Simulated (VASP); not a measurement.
O vacancy on the fourfold-coordinated oxygen site in a 96-atom supercell of monoclinic HfO₂ (space group P2_1/c). These are HSE06 screened hybrid, VASP's PBE PAW potentials (set 64) (plane waves; VASP) values and carry that method's errors. Run with PREC = Normal, LREAL = Auto, EDIFF = 1E-5, 400 eV cut-off, 1×1×1 Γ-centred mesh, Gaussian smearing of 0.050 eV, potentials Hf O.

The supercell is sampled at Γ alone, which is coarse: total energies, pressure and levels can be off, energies of defects by several tenths of an eV. Unless said otherwise, spin-orbit coupling is left out, though it shifts the bands of the heavy elements here. The cells with an odd electron count (q = +1 and −1) ran spin-polarised.

The cell is small, and no image-charge or alignment corrections are applied, so charged states are rough. Cells without a magnetic element ran without spin where the electron count is even or the host is a metal, so triplet states are missed. The geometries are those relaxed with PBE.

```json
[
 {"charge q": "+2", "E(defect, q) − E(host) (eV)": "2.149"},
 {"charge q": "+1", "E(defect, q) − E(host) (eV)": "7.824"},
 {"charge q": "0", "E(defect, q) − E(host) (eV)": "13.637"},
 {"charge q": "-1", "E(defect, q) − E(host) (eV)": "20.949"}
]
```

In the host supercell the valence-band maximum lies at 2.192 eV and the gap is 5.50 eV.

Task: With the elements' solids or diatomic molecules as reservoirs (μ(O) = -7.001 eV), what is the formation energy of the neutral defect?

Result: E_f = 13.637 + (-7.001) = 6.64 eV.

Task: Where do the levels between neighbouring charge states lie, counted from the valence-band maximum?

Result: With ε(q/q−1) = E(q−1) − E(q) − E_VBM: ε(+2/+1) = 3.48 eV, inside the gap; ε(+1/0) = 3.62 eV, inside the gap; ε(0/-1) = 5.12 eV, inside the gap. Further states are not part of this set, so this doesn't settle which are stable.

Runs of the series that failed, ran out of time, didn't relax or are held back are left out.

The cell's shape comes from a PBE relaxation. For q = +1 and −1 the total moment is held at 1 μB (NUPDOWN), so other spin states weren't tried.
